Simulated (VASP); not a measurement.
The cell holds one LiBr (rock salt) (100) slab, with vacuum along c, ions free to move until forces fall under 0.03 eV/Å, no reconstruction beyond this cell, dipole correction on. Ionisation potential and electron affinity count from the cell's own band edges, surface states included.

Given:

```
CELL_PARAMETERS angstrom
      3.89223     0.00000     0.00000
      0.00000     3.89223     0.00000
      0.00000     0.00000    31.52545
ATOMIC_POSITIONS crystal
  Li 0.00000 0.50000 0.28712
  Li 0.50000 0.00000 0.36540
  Li 0.00000 0.50000 0.45704
  Li 0.50000 0.00000 0.54296
  Li 0.00000 0.50000 0.63460
  Li 0.50000 0.00000 0.71288
  Br 0.00000 0.50000 0.36909
  Br 0.50000 0.00000 0.27925
  Br 0.00000 0.50000 0.54410
  Br 0.50000 0.00000 0.45590
  Br 0.00000 0.50000 0.72075
  Br 0.50000 0.00000 0.63091
```

Calculation: PBE GGA, VASP's PBE PAW potentials (set 64) (plane waves; VASP). Settings: 450 eV cut-off, 5×5×1 Γ-centred mesh, Gaussian smearing of 0.050 eV, potentials Li_sv Br.

Slab and bulk use different k-meshes, so the surface energy is good to a few per cent at best.

Q: Predict its surface energy, ionisation potential, electron affinity.

A: 
- surface energy = 0.10 J/m^2
- ionisation potential = 6.63 eV
- electron affinity = 1.73 eV

The cell is a thin slab with vacuum, built from LiBr (rock salt): (100) face.
